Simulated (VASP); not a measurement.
Computed with PBE GGA, VASP's PBE PAW potentials (set 64) (plane waves; VASP 6.6.1).

The input files of a VASP run:

### KPOINTS
```
Automatic mesh
0
Gamma
1 1 1
0 0 0
```

POSCAR:
```
Ga36MgN36
1
    4.8683178927    -8.4321738171     0.0000000000
    4.8683178927     8.4321738171     0.0000000000
    0.0000000000     0.0000000000    10.5562839806
Ga N Mg
36 36 1
Direct
  0.2222220000   0.1111110000   0.2500000000
  0.1111110000   0.2222220000   0.0000000000
  0.2252070000   0.1151630000   0.7480360000
  0.1075820000   0.2211740000   0.4992540000
  0.2222220000   0.4444440000   0.2500000000
  0.1111110000   0.5555560000   0.0000000000
  0.2260990000   0.4435850000   0.7485860000
  0.1111110000   0.5555560000   0.5000000000
  0.2222220000   0.7777780000   0.2500000000
  0.1111110000   0.8888890000   0.0000000000
  0.2222220000   0.7777780000   0.7500000000
  0.1111110000   0.8888890000   0.5000000000
  0.5555560000   0.1111110000   0.2500000000
  0.4444440000   0.2222220000   0.0000000000
  0.5555560000   0.1111110000   0.7500000000
  0.4461440000   0.2185300000   0.4976840000
  0.5555560000   0.4444440000   0.2500000000
  0.4444440000   0.5555560000   0.0000000000
  0.5498240000   0.4400290000   0.7534860000
  0.4397140000   0.5552520000   0.4992920000
  0.5555560000   0.7777780000   0.2500000000
  0.4444440000   0.8888890000   0.0000000000
  0.5555560000   0.7777780000   0.7500000000
  0.4444440000   0.8888890000   0.5000000000
  0.8888890000   0.1111110000   0.2500000000
  0.7777780000   0.2222220000   0.0000000000
  0.8888890000   0.1111110000   0.7500000000
  0.7777780000   0.2222220000   0.5000000000
  0.8888890000   0.4444440000   0.2500000000
  0.7777780000   0.5555560000   0.0000000000
  0.8888890000   0.4444440000   0.7500000000
  0.7777780000   0.5555560000   0.5000000000
  0.8888890000   0.7777780000   0.2500000000
  0.7777780000   0.8888890000   0.0000000000
  0.8888890000   0.7777780000   0.7500000000
  0.7777780000   0.8888890000   0.5000000000
  0.2201580000   0.1095420000   0.4359970000
  0.1111110000   0.2222220000   0.1885000000
  0.2222220000   0.1111110000   0.9385000000
  0.1104420000   0.2161160000   0.6865010000
  0.2230530000   0.4445900000   0.4340300000
  0.1111110000   0.5555560000   0.1885000000
  0.2222220000   0.4444440000   0.9385000000
  0.1111110000   0.5555560000   0.6885000000
  0.2222220000   0.7777780000   0.4385000000
  0.1111110000   0.8888890000   0.1885000000
  0.2222220000   0.7777780000   0.9385000000
  0.1111110000   0.8888890000   0.6885000000
  0.5555560000   0.1111110000   0.4385000000
  0.4444440000   0.2222220000   0.1885000000
  0.5555560000   0.1111110000   0.9385000000
  0.4437440000   0.2167000000   0.6892040000
  0.5519610000   0.4441200000   0.4357410000
  0.4444440000   0.5555560000   0.1885000000
  0.5555560000   0.4444440000   0.9385000000
  0.4470490000   0.5578830000   0.6904340000
  0.5555560000   0.7777780000   0.4385000000
  0.4444440000   0.8888890000   0.1885000000
  0.5555560000   0.7777780000   0.9385000000
  0.4444440000   0.8888890000   0.6885000000
  0.8888890000   0.1111110000   0.4385000000
  0.7777780000   0.2222220000   0.1885000000
  0.8888890000   0.1111110000   0.9385000000
  0.7777780000   0.2222220000   0.6885000000
  0.8888890000   0.4444440000   0.4385000000
  0.7777780000   0.5555560000   0.1885000000
  0.8888890000   0.4444440000   0.9385000000
  0.7777780000   0.5555560000   0.6885000000
  0.8888890000   0.7777780000   0.4385000000
  0.7777780000   0.8888890000   0.1885000000
  0.8888890000   0.7777780000   0.9385000000
  0.7777780000   0.8888890000   0.6885000000
  0.3350940000   0.3360530000   0.5994280000
```

INCAR:
```
ALGO=Fast
EDIFF=1E-5
EDIFFG=-0.03
ENCUT=400
GGA=PE
IBRION=2
ISIF=2
ISMEAR=0
ISYM=0
LASPH=.TRUE.
LCHARG=.FALSE.
LMAXMIX=4
LREAL=Auto
LWAVE=.TRUE.
NELECT=292.0
NELM=100
NELMIN=4
NSW=60
PREC=Normal
SIGMA=0.05
SYSTEM=Ga36MgN36
```

POTCAR, in this order: Ga N Mg (PBE.64 set). Program: vasp_gam.

The run wrote:

OSZICAR:
```
...
RMM:   4    -0.418996263007E+03    0.35989E-03   -0.26203E-03   383   0.107E-01    0.957E-02
RMM:   5    -0.418996128597E+03    0.13441E-03   -0.12076E-03   372   0.720E-02    0.243E-02
RMM:   6    -0.418996136518E+03   -0.79210E-05   -0.20712E-04   406   0.293E-02    0.140E-02
RMM:   7    -0.418996140020E+03   -0.35021E-05   -0.41622E-05   263   0.126E-02
  12 F= -.41899614E+03 E0= -.41899073E+03  d E =-.220197E-01
       N       E                     dE             d eps       ncg     rms          rms(c)
DAV:   1    -0.418996283791E+03   -0.14727E-03   -0.17237E-01   432   0.105E+00    0.815E-02
RMM:   2    -0.418996499479E+03   -0.21569E-03   -0.30193E-03   369   0.116E-01    0.330E-02
RMM:   3    -0.418996534024E+03   -0.34545E-04   -0.53310E-04   413   0.442E-02    0.247E-02
RMM:   4    -0.418996525139E+03    0.88846E-05   -0.60697E-05   307   0.164E-02
  13 F= -.41899653E+03 E0= -.41899127E+03  d E =-.224048E-01
       N       E                     dE             d eps       ncg     rms          rms(c)
DAV:   1    -0.419002691204E+03   -0.61572E-02   -0.45654E+00   368   0.544E+00    0.404E-01
RMM:   2    -0.419007973758E+03   -0.52826E-02   -0.77085E-02   370   0.602E-01    0.175E-01
RMM:   3    -0.419008758411E+03   -0.78465E-03   -0.13179E-02   403   0.230E-01    0.131E-01
RMM:   4    -0.419008494388E+03    0.26402E-03   -0.17651E-03   380   0.911E-02    0.610E-02
RMM:   5    -0.419008465639E+03    0.28748E-04   -0.56798E-04   375   0.510E-02    0.196E-02
RMM:   6    -0.419008471579E+03   -0.59397E-05   -0.14086E-04   392   0.222E-02    0.100E-02
RMM:   7    -0.419008472571E+03   -0.99157E-06   -0.15859E-05   229   0.881E-03
  14 F= -.41900847E+03 E0= -.41900335E+03  d E =-.119474E-01
       N       E                     dE             d eps       ncg     rms          rms(c)
DAV:   1    -0.419008475084E+03   -0.35053E-05   -0.19313E-03   408   0.112E-01    0.863E-03
RMM:   2    -0.419008477623E+03   -0.25385E-05   -0.37814E-05   261   0.132E-02    0.392E-03
RMM:   3    -0.419008477958E+03   -0.33529E-06   -0.60227E-06   218   0.544E-03    0.275E-03
RMM:   4    -0.419008477872E+03    0.86427E-07   -0.12675E-06   176   0.252E-03
  15 F= -.41900848E+03 E0= -.41900335E+03  d E =-.119527E-01
       N       E                     dE             d eps       ncg     rms          rms(c)
DAV:   1    -0.419010237761E+03   -0.17598E-02   -0.12442E+00   368   0.283E+00    0.207E-01
RMM:   2    -0.419011973037E+03   -0.17353E-02   -0.22875E-02   370   0.320E-01    0.897E-02
RMM:   3    -0.419012169571E+03   -0.19653E-03   -0.35901E-03   395   0.119E-01    0.641E-02
RMM:   4    -0.419012102535E+03    0.67035E-04   -0.57722E-04   377   0.496E-02    0.287E-02
RMM:   5    -0.419012102298E+03    0.23717E-06   -0.16613E-04   391   0.261E-02    0.106E-02
RMM:   6    -0.419012103715E+03   -0.14170E-05   -0.36598E-05   270   0.116E-02
  16 F= -.41901210E+03 E0= -.41900685E+03  d E =-.362584E-02
       N       E                     dE             d eps       ncg     rms          rms(c)
DAV:   1    -0.419012109410E+03   -0.71118E-05   -0.39514E-03   424   0.160E-01    0.125E-02
RMM:   2    -0.419012115113E+03   -0.57034E-05   -0.73847E-05   327   0.183E-02    0.580E-03
RMM:   3    -0.419012115790E+03   -0.67632E-06   -0.11843E-05   224   0.727E-03    0.390E-03
RMM:   4    -0.419012115728E+03    0.61787E-07   -0.28176E-06   209   0.333E-03
  17 F= -.41901212E+03 E0= -.41900685E+03  d E =-.363786E-02
       N       E                     dE             d eps       ncg     rms          rms(c)
DAV:   1    -0.419013093703E+03   -0.97791E-03   -0.63497E-01   368   0.202E+00    0.147E-01
RMM:   2    -0.419013918348E+03   -0.82465E-03   -0.11098E-02   370   0.225E-01    0.655E-02
RMM:   3    -0.419014022461E+03   -0.10411E-03   -0.18052E-03   397   0.841E-02    0.455E-02
RMM:   4    -0.419013992520E+03    0.29941E-04   -0.27360E-04   374   0.347E-02    0.183E-02
RMM:   5    -0.419013993495E+03   -0.97485E-06   -0.67891E-05   335   0.171E-02
  18 F= -.41901399E+03 E0= -.41900861E+03  d E =-.187777E-02
       N       E                     dE             d eps       ncg     rms          rms(c)
DAV:   1    -0.419013994083E+03   -0.15633E-05   -0.27718E-04   384   0.426E-02    0.602E-03
RMM:   2    -0.419013995312E+03   -0.12289E-05   -0.13632E-05   223   0.865E-03    0.364E-03
RMM:   3    -0.419013995382E+03   -0.70369E-07   -0.19488E-06   214   0.330E-03    0.246E-03
RMM:   4    -0.419013995332E+03    0.50786E-07   -0.62218E-07   148   0.193E-03
  19 F= -.41901400E+03 E0= -.41900862E+03  d E =-.187960E-02
       N       E                     dE             d eps       ncg     rms          rms(c)
DAV:   1    -0.419014359144E+03   -0.36376E-03   -0.35547E-01   368   0.151E+00    0.114E-01
RMM:   2    -0.419014838547E+03   -0.47940E-03   -0.66203E-03   371   0.173E-01    0.493E-02
RMM:   3    -0.419014899901E+03   -0.61354E-04   -0.10304E-03   400   0.634E-02    0.343E-02
RMM:   4    -0.419014881246E+03    0.18656E-04   -0.14096E-04   375   0.251E-02    0.172E-02
RMM:   5    -0.419014878817E+03    0.24283E-05   -0.49551E-05   308   0.146E-02
  20 F= -.41901488E+03 E0= -.41900945E+03  d E =-.883486E-03
       N       E                     dE             d eps       ncg     rms          rms(c)
DAV:   1    -0.419014882651E+03   -0.14058E-05   -0.13066E-03   440   0.919E-02    0.684E-03
RMM:   2    -0.419014883893E+03   -0.12420E-05   -0.19994E-05   241   0.951E-03    0.271E-03
RMM:   3    -0.419014883969E+03   -0.75830E-07   -0.22838E-06   200   0.341E-03    0.159E-03
RMM:   4    -0.419014883919E+03    0.50011E-07   -0.34683E-07    96   0.157E-03
  21 F= -.41901488E+03 E0= -.41900946E+03  d E =-.888588E-03
       N       E                     dE             d eps       ncg     rms          rms(c)
DAV:   1    -0.419015207434E+03   -0.32346E-03   -0.12817E-01   368   0.907E-01    0.693E-02
RMM:   2    -0.419015353865E+03   -0.14643E-03   -0.22762E-03   371   0.104E-01    0.308E-02
RMM:   3    -0.419015374183E+03   -0.20318E-04   -0.37397E-04   408   0.389E-02    0.226E-02
RMM:   4    -0.419015365376E+03    0.88069E-05   -0.48528E-05   306   0.153E-02
  22 F= -.41901537E+03 E0= -.41901017E+03  d E =-.481457E-03
       N       E                     dE             d eps       ncg     rms          rms(c)
DAV:   1    -0.419015366583E+03    0.76004E-05   -0.13925E-03   416   0.942E-02    0.900E-03
RMM:   2    -0.419015367728E+03   -0.11447E-05   -0.25015E-05   247   0.112E-02    0.451E-03
RMM:   3    -0.419015367994E+03   -0.26600E-06   -0.43390E-06   216   0.468E-03    0.302E-03
RMM:   4    -0.419015367946E+03    0.47905E-07   -0.10078E-06   145   0.225E-03
  23 F= -.41901537E+03 E0= -.41901021E+03  d E =-.484026E-03
       N       E                     dE             d eps       ncg     rms          rms(c)
DAV:   1    -0.419015421886E+03   -0.53893E-04   -0.81039E-02   368   0.723E-01    0.564E-02
RMM:   2    -0.419015523850E+03   -0.10196E-03   -0.14479E-03   370   0.836E-02    0.252E-02
RMM:   3    -0.419015536478E+03   -0.12628E-04   -0.24353E-04   400   0.313E-02    0.172E-02
RMM:   4    -0.419015531659E+03    0.48191E-05   -0.35082E-05   263   0.128E-02
  24 F= -.41901553E+03 E0= -.41901067E+03  d E =-.163713E-03
       N       E                     dE             d eps       ncg     rms          rms(c)
DAV:   1    -0.419015555870E+03   -0.19391E-04   -0.52887E-03   400   0.185E-01    0.140E-02
RMM:   2    -0.419015562394E+03   -0.65246E-05   -0.92864E-05   347   0.211E-02    0.602E-03
RMM:   3    -0.419015562659E+03   -0.26472E-06   -0.11481E-05   224   0.748E-03    0.380E-03
RMM:   4    -0.419015562446E+03    0.21285E-06   -0.22959E-06   204   0.320E-03
  25 F= -.41901556E+03 E0= -.41901063E+03  d E =-.194501E-03
```

### OUTCAR
```
------------------------ aborting loop because EDIFF is reached ----------------------------------------
  FORCE on cell =-STRESS in cart. coord.  units (eV):
  Direction    XX          YY          ZZ          XY          YZ          ZX
  --------------------------------------------------------------------------------------
  Total       49.0276132     49.4281925     21.9340811     -0.0195467     -0.0293148      0.0392274
  in kB       90.6341348     91.3746596     40.5480979     -0.0361347     -0.0541923      0.0725170
  external PRESSURE =      74.1856308 kB  Pullay stress =       0.0000000 kB
  volume of cell :      866.68
      direct lattice vectors                 reciprocal lattice vectors
     4.868317893 -8.432173817  0.000000000     0.102704879 -0.059296690  0.000000000
     4.868317893  8.432173817  0.000000000     0.102704879  0.059296690  0.000000000
     0.000000000  0.000000000 10.556283981     0.000000000  0.000000000  0.094730305
  FREE ENERGIE OF THE ION-ELECTRON SYSTEM (eV)
  ---------------------------------------------------
  free  energy   TOTEN  =      -419.0155624462 eV

  energy  without entropy=     -419.0057038660  energy(sigma->0) =     -419.01063316

 reached required accuracy - stopping structural energy minimisation
```
(Selected blocks of OUTCAR.)

**CONTCAR**
```
Ga36MgN36
   1.00000000000000
     4.8683178927000004   -8.4321738171000007    0.0000000000000000
     4.8683178927000004    8.4321738171000007    0.0000000000000000
     0.0000000000000000    0.0000000000000000   10.5562839805999999
  Ga              N               Mg
    36    36     1
Direct
     0.2221316247398863    0.1111282755762927    0.2537542201256728
     0.1102000115318861    0.2215372991217806    0.0031728339973124
     0.2172153574590993    0.1008725879529040    0.7578771940693630
     0.0832238409442862    0.2082051214969663    0.4835089912911464
     0.2220539207643533    0.4441575549452026    0.2535358531784661
     0.1101793260127682    0.5563216493115536    0.0037636423683571
     0.2171603075377317    0.4491943318360442    0.7577863147407370
     0.1115424569812146    0.5548585035074672    0.5003552879842832
     0.2222641523752556    0.7777181420548851    0.2517796554881683
     0.1101400916789619    0.8869300495048991    0.0039225570306610
     0.2216868394915375    0.7773426289360733    0.7505170706714621
     0.1116115787029436    0.8900497010367057    0.5003540909837068
     0.5577978233420362    0.1087300240759804    0.2437139192501194
     0.4448116113165477    0.2215624309911490    0.0032363823043674
     0.5548654108587744    0.1115287569447618    0.7486799659364500
     0.4584266982955602    0.2078659709141684    0.4834646225803646
     0.5552020258535685    0.4441486813208204    0.2536740898247670
     0.4447432952389784    0.5562186201371216    0.0031137540546661
     0.5653788756649115    0.4491154142156370    0.7579287681662754
     0.4580355923809232    0.5831974304441592    0.4834294364102218
     0.5575671573734938    0.7820119805457219    0.2438726499199974
     0.4435290126931193    0.8882087621608946    0.9968865254814707
     0.5546406369557109    0.7758175219308360    0.7484509878501484
     0.4422365419483467    0.8876449504312754    0.5005937880655649
     0.8843983916017591    0.1088243052721788    0.2438628993636157
     0.7782756083285698    0.2229003995242536    0.9969876277588734
     0.8906005302871978    0.1117394930299117    0.7485412090911640
     0.7788113458661089    0.2242578568747878    0.5006709709951856
     0.8885464508859056    0.4441181724218906    0.2518374962058531
     0.7794389543323046    0.5563215290721377    0.0037690618304356
     0.8890678828351282    0.4446908506479169    0.7505977654676735
     0.7761739796889477    0.5547151836260502    0.5004918601921235
     0.8884753152211193    0.7776553218678687    0.2518655915093255
     0.7781385329372515    0.8882577591873509    0.9969366264240000
     0.8890224489760371    0.7773993213830660    0.7505347283581550
     0.7788030292792095    0.8877154745628090    0.5005889360865097
     0.2250030204816331    0.1166309069038533    0.4445229454463456
     0.1106840314268172    0.2218866813692158    0.1909012095237374
     0.2217764136749007    0.1100738490134004    0.9435225509218479
     0.1178542349595382    0.2254015147518752    0.6866147459058705
     0.2246344095501903    0.4415097344573543    0.4443786831319287
     0.1111465075660477    0.5550924166402741    0.1912442046724380
     0.2217133209401160    0.4446370444662848    0.9434432909432844
     0.1098887403940722    0.5565018308932151    0.6897968963936815
     0.2217110412842015    0.7774786029591816    0.4398458400490163
     0.1111564178482741    0.8893133953209318    0.1913640024196636
     0.2207225168899356    0.7769099962532363    0.9389672871352424
     0.1098349276013493    0.8863566946572283    0.6897883126756603
     0.5654875427081286    0.1009580071675611    0.4309230499975803
     0.4444175970759510    0.2218711791726084    0.1909531034618111
     0.5548222468236217    0.1116259705406717    0.9370050762113671
     0.4412012538265880    0.2251272187065338    0.6867818559445675
     0.5495577094635710    0.4412292272827661    0.4445730374025867
     0.4443645632479777    0.5556249414609667    0.1909077176312617
     0.5562193804339607    0.4446351164181648    0.9434866656987966
     0.4409828075097997    0.5486054061056183    0.6866386962937526
     0.5652648481694302    0.7971758430444471    0.4310960931212907
     0.4419679124325586    0.8875197712649375    0.1836673531333038
     0.5547593282163176    0.7760352884349586    0.9368038960875337
     0.4438532995115899    0.8883131925808977    0.6889312563424740
     0.8692886930785569    0.1012390332107422    0.4311289999045437
     0.7789118834030966    0.2244322961778909    0.1837109257950637
     0.8904010175769227    0.1116617482102303    0.9368603890786062
     0.7781029421728177    0.2225493459315508    0.6889955300447966
     0.8888547254595933    0.4447478126052496    0.4398771699011206
     0.7769169887832661    0.5550869941057359    0.1912407593260071
     0.8895139733665436    0.4457008996883108    0.9390396624287918
     0.7799767945352125    0.5565122018454846    0.6898825489876249
     0.8889419692651875    0.7773710244934872    0.4398758935248370
     0.7786772354203811    0.8876066167969604    0.1837222285124242
     0.8895600288148898    0.7769279025235352    0.9389693618430414
     0.7779426403318606    0.8884589010560011    0.6889076785932753
     0.3335633753736539    0.3329683366251100    0.5902467064580962
```

At this cut-off the stress carries a Pulay error, which pulls relaxed volumes low. The cell is charged, with a uniform compensating background. The supercell is sampled at Γ alone, which is coarse: total energies, pressure and levels can be off, energies of defects by several tenths of an eV.

The cell is a supercell with a defect, built from GaN (wurtzite): Mg_i, charge -2. Interstitial Mg is a donor in GaN, so at this charge the extra electrons fill levels of the conduction band: this is not a bound charge state of the defect, and the relaxed structure and energy belong to that filling. The run is not spin-polarised, so no state with unpaired spins was tried.
